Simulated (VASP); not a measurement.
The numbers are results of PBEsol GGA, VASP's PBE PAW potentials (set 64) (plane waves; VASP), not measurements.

VASP ran on this input.

KPOINTS:
```
Automatic mesh
0
Gamma
6 6 2
0 0 0
```

File POSCAR:
```
HgI2
4.362060
  0.5355469124  -0.8445055181   0.0000000000
  0.5355469124   0.8445055181   0.0000000000
  0.0000000000   0.0000000000   3.0728636977
Hg I
2 4
Cartesian
  0.5355469124  -0.2609836585   0.0047334743
  0.5355469124   0.2609836585   1.5411653231
  0.5355469124  -0.1948102139   1.9493905273
  0.5355469124   0.1948102139   0.4129586785
  0.5355469124   0.7128886511   1.1288494174
  0.5355469124  -0.7128886511   2.6652812662
```

**INCAR**
```
NEDOS = 601   ! DOS grid
LCHARG = T
ISMEAR = -5   ! tetrahedra, Bloechl
EDIFF = 1E-7   ! SCF stop (eV)
ALGO = Normal   ! blocked Davidson
LREAL = F   ! projection in real space or not
LWAVE = F
GGA = PS
LASPH = T   ! aspherical one-centre terms
LORBIT = 11   ! lm-projected
LMAXMIX = 6   ! l cut-off of mixed one-centre charges
ISIF = 2   ! forces and stress, cell fixed
NELM = 100
LEFG = T
PREC = Accurate
ENCUT = 400   ! plane-wave cut-off (eV)
SYSTEM = HgI2
```

POTCAR, in this order: Hg I (PBE.64 set). Program: vasp_std.

What VASP printed:

File OUTCAR:
```
 ion  position               nearest neighbor table
   1  0.655  0.345  0.002-   6 2.67   4 2.67   4 3.39   4 3.39   6 3.41   6 3.41
   2  0.345  0.655  0.502-   5 2.67   3 2.67   3 3.39   3 3.39   5 3.41   5 3.41
   3  0.615  0.385  0.634-   2 2.67   2 3.39   2 3.39
   4  0.385  0.615  0.134-   1 2.67   1 3.39   1 3.39
   5  0.078  0.922  0.367-   2 2.67   2 3.41   2 3.41
   6  0.922  0.078  0.867-   1 2.67   1 3.41   1 3.41
  LATTYP: Found a base centered orthorhombic cell.
 ALAT       =     4.6721755292
 B/A-ratio  =     1.5769029726
 C/A-ratio  =     2.8689024497
 Subroutine PRICEL returns:
 Original cell was already a primitive cell.
 Subroutine GETGRP returns: Found  4 space group operations
The static configuration has the point symmetry C_1h.
 The point group associated with its full space group is C_2v.
The dynamic configuration has the point symmetry C_1h.
 Subroutine INISYM returns: Found  4 space group operations
 Subroutine IBZKPT returns following result:
 Found     26 irreducible k-points:

 Following reciprocal coordinates:
            Coordinates               Weight
  0.000000  0.000000  0.000000      1.000000
  0.166667  0.000000  0.000000      4.000000
  0.333333  0.000000  0.000000      4.000000
  0.500000  0.000000  0.000000      2.000000
  0.166667  0.166667  0.000000      2.000000
  0.333333  0.166667  0.000000      4.000000
  0.500000  0.166667  0.000000      4.000000
 -0.333333  0.166667  0.000000      4.000000
 -0.166667  0.166667  0.000000      2.000000
  0.333333  0.333333  0.000000      2.000000
  0.500000  0.333333  0.000000      4.000000
 -0.333333  0.333333  0.000000      2.000000
  0.500000  0.500000  0.000000      1.000000
  0.000000  0.000000  0.500000      1.000000
  0.166667  0.000000  0.500000      4.000000
  0.333333  0.000000  0.500000      4.000000
  0.500000  0.000000  0.500000      2.000000
...
```

**OSZICAR**
```
       N       E                     dE             d eps       ncg     rms          rms(c)
DAV:   1     0.311682710938E+03    0.31168E+03   -0.19029E+04  1612   0.115E+03
DAV:   2     0.961494054832E+01   -0.30207E+03   -0.29635E+03  2018   0.265E+02
DAV:   3    -0.101393641494E+02   -0.19754E+02   -0.19678E+02  1885   0.687E+01
DAV:   4    -0.105039721915E+02   -0.36461E+00   -0.36442E+00  2023   0.948E+00
DAV:   5    -0.105076752164E+02   -0.37030E-02   -0.37027E-02  1920   0.111E+00    0.113E+01
DAV:   6    -0.972165779444E+01    0.78602E+00   -0.18642E+00  1744   0.137E+01    0.929E+00
DAV:   7    -0.967865882415E+01    0.42999E-01   -0.79215E-01  1864   0.447E+00    0.367E+00
DAV:   8    -0.967038942220E+01    0.82694E-02   -0.13045E-01  1752   0.318E+00    0.943E-01
DAV:   9    -0.966991644635E+01    0.47298E-03   -0.15371E-02  1829   0.120E+00    0.329E-01
DAV:  10    -0.966957535757E+01    0.34109E-03   -0.17524E-03  1850   0.362E-01    0.852E-02
DAV:  11    -0.966958320154E+01   -0.78440E-05   -0.42425E-04  1850   0.130E-01    0.527E-02
DAV:  12    -0.966958716626E+01   -0.39647E-05   -0.36006E-05  1899   0.347E-02    0.266E-02
DAV:  13    -0.966959152951E+01   -0.43633E-05   -0.79763E-06  1816   0.188E-02    0.844E-03
DAV:  14    -0.966959226305E+01   -0.73354E-06   -0.14301E-06  1878   0.745E-03    0.522E-03
DAV:  15    -0.966959230949E+01   -0.46436E-07   -0.30834E-07  1427   0.296E-03
   1 F= -.96695923E+01 E0= -.96695923E+01  d E =0.000000E+00
```

OUTCAR:
```
------------------------ aborting loop because EDIFF is reached ----------------------------------------
  FORCE on cell =-STRESS in cart. coord.  units (eV):
  Direction    XX          YY          ZZ          XY          YZ          ZX
  --------------------------------------------------------------------------------------
  Total        0.0118271     -0.0541482      0.0296450      0.0000000      0.0000000      0.0000000
  in kB        0.0821374     -0.3760506      0.2058797      0.0000000      0.0000000      0.0000000
  external PRESSURE =      -0.0293445 kB  Pullay stress =       0.0000000 kB
  volume of cell :      230.70
      direct lattice vectors                 reciprocal lattice vectors
     2.336087765 -3.683783740  0.000000000     0.214033055 -0.135730009  0.000000000
     2.336087765  3.683783740  0.000000000     0.214033055  0.135730009  0.000000000
     0.000000000  0.000000000 13.404015821     0.000000000  0.000000000  0.074604508
 POSITION                                       TOTAL-FORCE (eV/Angst)
 -----------------------------------------------------------------------------------
      2.33609     -1.13843      0.02065         0.000000      0.015108      0.003058
      2.33609      1.13843      6.72266         0.000000     -0.015108      0.003058
      2.33609     -0.84977      8.50336         0.000000     -0.007428     -0.003594
      2.33609      0.84977      1.80135         0.000000      0.007428     -0.003594
      2.33609      3.10966      4.92411         0.000000      0.004427      0.000536
      2.33609     -3.10966     11.62612         0.000000     -0.004427      0.000536
 -----------------------------------------------------------------------------------
    total drift:                                0.000000     -0.000000     -0.002214
  FREE ENERGIE OF THE ION-ELECTRON SYSTEM (eV)
  ---------------------------------------------------
  free  energy   TOTEN  =        -9.6695923095 eV

  energy  without entropy=       -9.6695923095  energy(sigma->0) =       -9.66959231

 total charge

# of ion       s       p       d       tot
------------------------------------------
    1        0.741   0.304   9.378  10.424
    2        0.741   0.304   9.378  10.424
    3        1.519   2.717   0.020   4.256
    4        1.519   2.717   0.020   4.256
    5        1.518   2.721   0.019   4.258
    6        1.518   2.721   0.019   4.258
--------------------------------------------------
tot          7.557  11.484  18.835  37.875
```
(Selected blocks of OUTCAR.)

Without a dispersion term in the relaxation, distances and binding between the weakly bound layers, chains or molecules are unreliable, and so is what depends on them.

The structure comes from a computed database's HgI2 entry (Cmc2_1); how it stands against other phases isn't given here. It was relaxed first, which changed the volume by -11 %.
